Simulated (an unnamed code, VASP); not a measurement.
# Cross-check of Nb2NO2 between VASP and the unnamed code, part 2 of 2

One calculation is typed for both programs; each brings its own data sets. How far apart do they land? Of the first pair: The structure shown is the start of the unnamed-code relaxation below; VASP solves that cell, so the two are compared at the walk's first step.

VASP 6.6.1 and the unnamed code.

So far: The structure; the unnamed code: relaxation, PBEsol.

## (3) VASP: single point, PBEsol, start cell, pair 1

Level of this step: PBEsol; plane waves and PAW (N, Nb_sv, O) (VASP).

The same cell, functional, mesh and smearing now go to VASP, with its own data sets.

Lines of VASP's logs that name or quote its potential files are left out.

File INCAR:

```
SYSTEM = Nb2NO2
PREC = Accurate
ENCUT = 520
EDIFF = 1E-06
NELM = 120
ISMEAR = 1
SIGMA = 0.2
LREAL = .FALSE.
ALGO = Normal
GGA = PS
NBANDS = 53
LASPH = .TRUE.
LORBIT = 11
LWAVE = .FALSE.
LCHARG = .FALSE.
ISIF = 2
LDIPOL = .TRUE.
IDIPOL = 3
DIPOL = 0.5 0.5 0.307
LVHAR = .TRUE.
GGA_COMPAT = .FALSE.
NELMDL = -8
KPAR = 2
```

File POSCAR:

```
Nb2NO2
1.0
    3.0996800000      0.0000000000      0.0000000000
    0.0000000000      5.3688030000      0.0000000000
    0.0000000000      0.0000000000     32.6000000000
N Nb O
2 4 4
Direct
    0.5000000000      0.4999999069      0.3067484663
    0.0000000000      0.0000000000      0.3067484663
    0.0000000000      0.3446770165      0.3428978834
    0.5000000000      0.8219895571      0.3438501840
    0.5000000000      0.1780102567      0.2696467485
    0.0000000000      0.6553229835      0.2705990491
    0.5000000000      0.1623779081      0.3738075153
    0.0000000000      0.6709555184      0.3785077914
    0.0000000000      0.3290444816      0.2349891411
    0.5000000000      0.8376220919      0.2396894172
```

File KPOINTS:

```
Automatic mesh
0
Gamma
12 8 1
0 0 0
```

The projector-augmented-wave data sets are N, Nb_sv and O (PBE family, release 64).

On the command line:

```bash
$ mpirun -np 2 vasp_std
```

Numbers of over 12 decimals in the logs are rounded to 6 here.

The program printed:

```text
[banner, memory and clock lines left out]
running    2 mpi-ranks, on    1 nodes
 distrk:  each k-point on    1 cores,    2 groups
 distr:  one band on    1 cores,    1 groups

 POSCAR found type information on POSCAR N NbO
 POSCAR found :  3 types and      10 ions
|                                                                             |
|               ----> ADVICE to this user running VASP <----                  |
|                                                                             |
|     You enforced a specific xc type in the INCAR file but a different       |
|     [... a line on the potential file left out ...]
|     I HOPE YOU KNOW WHAT YOU ARE DOING!                                     |
|                                                                             |

 LDA part: xc-table for (Slater+PW92), standard interpolation
 POSCAR, INCAR and KPOINTS ok, starting setup
 FFT: planning ... GRIDC
 FFT: planning ... GRID_SOFT
 FFT: planning ... GRID
 WAVECAR not read
 entering main loop
       N       E                     dE             d eps       ncg     rms          rms(c)
DAV:   1     0.912920777108E+03    0.91292E+03   -0.43809E+04  4766   0.135E+03
DAV:   2     0.110235756295E+02   -0.90190E+03   -0.88450E+03  5283   0.457E+02
DAV:   3    -0.109204884803E+03   -0.12023E+03   -0.11920E+03  5140   0.146E+02
DAV:   4    -0.117464647380E+03   -0.82598E+01   -0.82041E+01  6548   0.479E+01
DAV:   5    -0.117912794242E+03   -0.44815E+00   -0.44679E+00  6060   0.695E+00
DAV:   6    -0.117931365080E+03   -0.18571E-01   -0.18534E-01  6804   0.169E+00
DAV:   7    -0.117931878152E+03   -0.51307E-03   -0.51191E-03  5572   0.247E-01
DAV:   8    -0.117931928270E+03   -0.50118E-04   -0.50053E-04  6308   0.718E-02    0.281E+01
DAV:   9    -0.102005099171E+03    0.15927E+02   -0.10251E+02  5348   0.485E+01    0.109E+01
DAV:  10    -0.101471408117E+03    0.53369E+00   -0.93987E+00  5964   0.155E+01    0.576E+00
DAV:  11    -0.101443984899E+03    0.27423E-01   -0.97119E-01  5644   0.497E+00    0.215E+00
DAV:  12    -0.101422732205E+03    0.21253E-01   -0.25414E-01  5652   0.282E+00    0.673E-01
DAV:  13    -0.101420410805E+03    0.23214E-02   -0.36016E-02  5444   0.124E+00    0.372E-01
DAV:  14    -0.101418937818E+03    0.14730E-02   -0.11576E-02  4996   0.578E-01    0.114E-01
[...]
DAV:  22    -0.101419889313E+03   -0.75582E-04   -0.63333E-06  3516   0.827E-03    0.205E-03
DAV:  23    -0.101419951764E+03   -0.62451E-04   -0.12750E-06  2876   0.494E-03    0.114E-03
DAV:  24    -0.101419987606E+03   -0.35841E-04   -0.10339E-06  2924   0.364E-03    0.107E-03
DAV:  25    -0.101419996698E+03   -0.90920E-05   -0.22133E-07  2380   0.304E-03    0.640E-04
DAV:  26    -0.101420007280E+03   -0.10582E-04   -0.70342E-07  2804   0.253E-03    0.497E-04
DAV:  27    -0.101420009678E+03   -0.23979E-05   -0.12333E-07  2380   0.225E-03    0.233E-04
DAV:  28    -0.101420011141E+03   -0.14630E-05   -0.98994E-08  2380   0.134E-03    0.250E-04
DAV:  29    -0.101420012114E+03   -0.97264E-06   -0.61958E-08  2380   0.145E-03
   1 F= -.10142001E+03 E0= -.10141956E+03  d E =-.136277E-02
```

Hardware: 2 MPI ranks of Intel Xeon Platinum 8488C (Sapphire Rapids), shared host.

Parts of OUTCAR (step 3):

```text
ion  position               nearest neighbor table
   1  0.500  0.500  0.307-   4 2.11   5 2.11   3 2.12   3 2.12   6 2.12   6 2.12
   2  0.000  0.000  0.307-   5 2.19   5 2.19   4 2.19   4 2.19   3 2.19   6 2.19
   3  0.000  0.345  0.343-   7 2.09   7 2.09   8 2.10   1 2.12   1 2.12   2 2.19   6 2.89   5 2.98
                             5 2.98   4 2.99   4 2.99
   4  0.500  0.822  0.344-   7 2.07   8 2.08   8 2.08   1 2.11   2 2.19   2 2.19   6 2.98   6 2.98
                             3 2.99   3 2.99
   5  0.500  0.178  0.270-  10 2.07   9 2.08   9 2.08   1 2.11   2 2.19   2 2.19   3 2.98   3 2.98
                             6 2.99   6 2.99
   6  0.000  0.655  0.271-  10 2.09  10 2.09   9 2.10   1 2.12   1 2.12   2 2.19   3 2.89   4 2.98
                             4 2.98   5 2.99   5 2.99
   7  0.500  0.162  0.374-   4 2.07   3 2.09   3 2.09
   8  0.000  0.671  0.379-   4 2.08   4 2.08   3 2.10
   9  0.000  0.329  0.235-   5 2.08   5 2.08   6 2.10
  10  0.500  0.838  0.240-   5 2.07   6 2.09   6 2.09

  LATTYP: Found a simple orthorhombic cell.
 ALAT       =     3.0996800000
 B/A-ratio  =     1.7320507278
 C/A-ratio  =    10.5172146802

 Subroutine GETGRP returns: Found  4 space group operations
 (whereof  2 operations were pure point group operations)

The static configuration has the point symmetry C_1h.
 The point group associated with its full space group is C_2h.

 Found     35 irreducible k-points:

   k-points           NKPTS =     35   k-points in BZ     NKDIM =     35   number of bands    NBANDS=     53

   dimension x,y,z NGX =    24 NGY =   40 NGZ =  250
   dimension x,y,z NGXF=    48 NGYF=   80 NGZF=  500

   ENCUT  =  520.0 eV  38.22 Ry    6.18 a.u.   5.76  9.98 60.61*2*pi/ulx,y,z

   NELECT =      86.0000    total number of electrons

 k-points in reciprocal lattice and weights: Automatic mesh
   0.00000000  0.00000000  0.00000000       0.010
   0.08333333  0.00000000  0.00000000       0.021
   0.16666667  0.00000000  0.00000000       0.021
   0.25000000  0.00000000  0.00000000       0.021
   0.33333333  0.00000000  0.00000000       0.021
   0.41666667  0.00000000  0.00000000       0.021
   0.50000000  0.00000000  0.00000000       0.010
   0.00000000  0.12500000  0.00000000       0.021
   0.08333333  0.12500000  0.00000000       0.042
[...]
0.41666667  0.50000000  0.00000000       0.021
   0.50000000  0.50000000  0.00000000       0.010

 dipolmoment           0.000000      0.000000      0.000004 electrons x Angstroem

 average (electrostatic) potential at core
       1 -73.2261       2 -72.4379       3 -92.2946       4 -92.3608       5 -92.3608
       6 -92.2946       7 -78.5426       8 -78.6193       9 -78.6193      10 -78.5426

 E-fermi :  -2.3716

 k-point     1 :       0.0000    0.0000    0.0000
  band No.  band energies     occupation
    ...
     40      -5.7715      2.00000
     41      -4.4629      2.00000
     42      -3.7187      2.00000
     43      -3.5721      2.00000
     44      -2.6820      2.05060
     45      -1.5981     -0.00000
     46      -1.4374     -0.00000
     47      -1.2643     -0.00000
     48      -0.8847     -0.00000
     49      -0.8270     -0.00000
    ...

 k-point     2 :       0.0833    0.0000    0.0000
  band No.  band energies     occupation
    ...
     40      -5.8348      2.00000
     41      -4.2381      2.00000
     42      -3.6164      2.00000
     43      -3.4205      2.00000
     44      -2.7213      2.03300
     45      -1.5805     -0.00000
     46      -1.3157     -0.00000
     47      -1.1967     -0.00000
     48      -1.0049     -0.00000
     49      -0.9327     -0.00000
    ...

 k-point     3 :       0.1667    0.0000    0.0000
  band No.  band energies     occupation
    ...
     40      -5.6560      2.00000
     41      -3.7618      2.00000
     42      -3.5061      2.00000
     43      -3.4437      2.00000
     44      -2.3471      0.79419
     45      -1.5729     -0.00000
     46      -1.4206     -0.00000
     47      -1.1489     -0.00000
     48      -1.0806     -0.00000
     49      -0.8483     -0.00000
    ...

  Total        0.4544927     -0.5516097     -0.5840251      0.0000000     -0.3605197      0.0000000
  in kB        1.3422259     -1.6290356     -1.7247661      0.0000000     -1.0647010      0.0000000
  external PRESSURE =      -0.6705253 kB  Pullay stress =       0.0000000 kB

  energy-cutoff  :      520.00
  volume of cell :      542.52
      direct lattice vectors                 reciprocal lattice vectors
     3.099680000  0.000000000  0.000000000     0.322613947  0.000000000  0.000000000
     0.000000000  5.368803000  0.000000000     0.000000000  0.186261258  0.000000000
     0.000000000  0.000000000 32.600000000     0.000000000  0.000000000  0.030674847

 POSITION                                       TOTAL-FORCE (eV/Angst)
 -----------------------------------------------------------------------------------
      1.54984      2.68440     10.00000         0.000000      0.000000     -0.000000
      0.00000      0.00000     10.00000         0.000000      0.000000     -0.000000
      0.00000      1.85050     11.17847         0.000000      0.043631      0.320684
      1.54984      4.41310     11.20952         0.000000     -0.007020      0.125703
      1.54984      0.95570      8.79048         0.000000      0.007020     -0.125703
      0.00000      3.51830      8.82153         0.000000     -0.043631     -0.320684
      1.54984      0.87178     12.18612         0.000000     -0.011590     -0.158606
      0.00000      3.60223     12.33935         0.000000     -0.085476     -0.165124
      0.00000      1.76657      7.66065         0.000000      0.085476      0.165124
      1.54984      4.49703      7.81388         0.000000      0.011590      0.158606
 -----------------------------------------------------------------------------------
    total drift:                                0.000000      0.001907      0.000075

  FREE ENERGIE OF THE ION-ELECTRON SYSTEM (eV)
  ---------------------------------------------------
  free  energy   TOTEN  =      -101.4200121137 eV

  energy  without entropy=     -101.4186493451  energy(sigma->0) =     -101.41955786

 vacuum level on the upper side and lower side of the slab         3.255         3.255

 total charge
# of ion       s       p       d       tot
------------------------------------------
    1        1.253   2.546   0.000   3.798
    2        1.239   2.522   0.000   3.762
    3        2.167   6.082   2.366  10.616
    4        2.168   6.083   2.336  10.587
    5        2.168   6.083   2.336  10.587
    6        2.167   6.082   2.366  10.616
    7        1.565   3.444   0.000   5.009
    8        1.569   3.420   0.000   4.989
    9        1.569   3.420   0.000   4.989
   10        1.565   3.444   0.000   5.009
--------------------------------------------------
tot         17.430  43.128   9.404  69.961

[... 3 further parts left out ...]
```

The run ends at a pressure of -0.07 GPa, with forces up to 0.32 eV/Å.

## (4) Differences

Known differences besides the potentials themselves: the unnamed code cuts the interaction across the vacuum, VASP repeats the sheet with a dipole correction (LDIPOL); the cutoff is 420 eV in the unnamed code and 520 eV in VASP; the unnamed code makes its cores anew for this functional, VASP keeps those of its PBE data sets. Total energies have different zeros and are not compared.

Forces (eV/Å; atoms numbered as in POSCAR):

```tsv
atom	unnamed code x, y, z	VASP x, y, z
N1	0.000, 0.000, 0.000	0.000, 0.000, 0.000
N2	0.000, 0.000, 0.000	0.000, 0.000, 0.000
Nb3	0.000, 0.044, 0.322	0.000, 0.044, 0.321
Nb4	0.000, -0.007, 0.124	0.000, -0.007, 0.126
Nb5	0.000, 0.007, -0.124	0.000, 0.007, -0.126
Nb6	0.000, -0.044, -0.322	0.000, -0.044, -0.321
O7	0.000, -0.012, -0.142	0.000, -0.012, -0.159
O8	0.000, -0.084, -0.152	0.000, -0.085, -0.165
O9	0.000, 0.084, 0.152	0.000, 0.085, 0.165
O10	0.000, 0.012, 0.142	0.000, 0.012, 0.159
```

The forces differ by 5.6 meV/Å r.m.s., which is 5.1 % of the r.m.s. force of 0.110 eV/Å (both taken over all components). Where the cell holds vacuum, a pressure given here is an average over it and none of the material.

## (5) the unnamed code: relaxation, PBEsol

This run makes the geometry at which the two programs are then compared.

The structure compared here is the end of the unnamed-code relaxation.

This is the run of step 2 again, met here at its other cell.

## (6) VASP: single point, PBEsol, relaxed cell, pair 2

The same cell, functional, mesh and smearing now go to VASP, with its own data sets.

INCAR is that of step 3.

File POSCAR:

```
Nb2NO2
1.0
    3.1088189938      0.0000000000      0.0000000000
    0.0000000000      5.3680604266      0.0000000000
    0.0000000000      0.0000000000     32.6000000000
N Nb O
2 4 4
Direct
    0.5000000000      0.5000000000      0.3067484663
    0.0000000000      0.0000000000      0.3067484663
    0.0000000000      0.3461031988      0.3432494139
    0.5000000000      0.8216853443      0.3436408118
    0.5000000000      0.1783146557      0.2698561207
    0.0000000000      0.6538968012      0.2702475186
    0.5000000000      0.1623265619      0.3734589637
    0.0000000000      0.6700112413      0.3782886887
    0.0000000000      0.3299887587      0.2352082438
    0.5000000000      0.8376734381      0.2400379688
```

KPOINTS is that of step 3.

On the command line:

```bash
$ mpirun -np 2 vasp_std
```

The program printed:

```text
[banner, memory and clock lines left out]
running    2 mpi-ranks, on    1 nodes
[...]
[... a notice as in an earlier step ...]

 LDA part: xc-table for (Slater+PW92), standard interpolation
 POSCAR, INCAR and KPOINTS ok, starting setup
[...]
entering main loop
       N       E                     dE             d eps       ncg     rms          rms(c)
DAV:   1     0.922076100080E+03    0.92208E+03   -0.43807E+04  4766   0.135E+03
DAV:   2     0.114255908341E+02   -0.91065E+03   -0.89281E+03  5285   0.461E+02
DAV:   3    -0.109214365204E+03   -0.12064E+03   -0.11963E+03  5116   0.147E+02
DAV:   4    -0.117499452919E+03   -0.82851E+01   -0.82386E+01  6532   0.480E+01
[...]
DAV:  27    -0.101427776122E+03   -0.28725E-05   -0.14959E-07  2380   0.239E-03    0.294E-04
DAV:  28    -0.101427778733E+03   -0.26116E-05   -0.20249E-07  2428   0.166E-03    0.294E-04
DAV:  29    -0.101427779668E+03   -0.93449E-06   -0.85989E-08  2380   0.183E-03
   1 F= -.10142778E+03 E0= -.10142707E+03  d E =-.212509E-02
```

From OUTCAR (step 6):

```text
  Total       -0.2533929     -0.2398796     -0.3180988      0.0000000     -0.0017603      0.0000000
  in kB       -0.7462332     -0.7064371     -0.9367899      0.0000000     -0.0051841      0.0000000
  external PRESSURE =      -0.7964867 kB  Pullay stress =       0.0000000 kB

 POSITION                                       TOTAL-FORCE (eV/Angst)
 -----------------------------------------------------------------------------------
      1.55441      2.68403     10.00000         0.000000      0.000000      0.000000
      0.00000      0.00000     10.00000         0.000000      0.000000      0.000000
      0.00000      1.85790     11.18993         0.000000     -0.000817     -0.000822
      1.55441      4.41086     11.20269         0.000000      0.000428      0.000615
      1.55441      0.95720      8.79731         0.000000     -0.000428     -0.000615
      0.00000      3.51016      8.81007         0.000000      0.000817      0.000822
      1.55441      0.87138     12.17476         0.000000      0.000048     -0.016967
      0.00000      3.59666     12.33221         0.000000     -0.000856     -0.014108
      0.00000      1.77140      7.66779         0.000000      0.000856      0.014108
      1.55441      4.49668      7.82524         0.000000     -0.000048      0.016967
 -----------------------------------------------------------------------------------
    total drift:                                0.000000      0.000002      0.000059

  FREE ENERGIE OF THE ION-ELECTRON SYSTEM (eV)
  ---------------------------------------------------
  free  energy   TOTEN  =      -101.4277796680 eV

  energy  without entropy=     -101.4256545785  energy(sigma->0) =     -101.42707130

[... 1 part as in an earlier step ...]

[... 2 further parts left out ...]
[key lines of the parts left out:]
E-fermi :  -2.3268
```

The run ends at a pressure of -0.08 GPa, with forces up to 0.017 eV/Å.

## (7) Side by side

The largest component of a force difference here is 17 meV/Å. Where the cell holds vacuum, a pressure given here is an average over it and none of the material.

## (8) Summary of results

| Property | Result |
| --- | --- |
| r.m.s. force difference (single point, PBEsol, start cell, pair 1) | 5.6 meV/Å |
| r.m.s. force difference (single point, PBEsol, relaxed cell, pair 2) | 5.8 meV/Å |

The r.m.s. force difference is 5.8 meV/Å (single point, PBEsol, relaxed cell, pair 2), within the 12 meV/Å picked in this series as the mark of a large difference. Such differences can come from data sets, numerical settings and the points named under the comparisons, not from the functional's error against experiment.

[Lines on the potential files, build, host, timing and source positions are cut from VASP's logs without a mark.]

[Logs are printed without paths, hosts, clocks, repeated set-up lines and the standing remarks that a program may print on its own settings, such as how far it seeks lower states.]

[Hosts, paths, dates, database ids (printed as entryN), source tags and the programs' standing remarks are cut or masked in the printed files.]

[VASP runs that did not converge can be left out without a line of their own.]
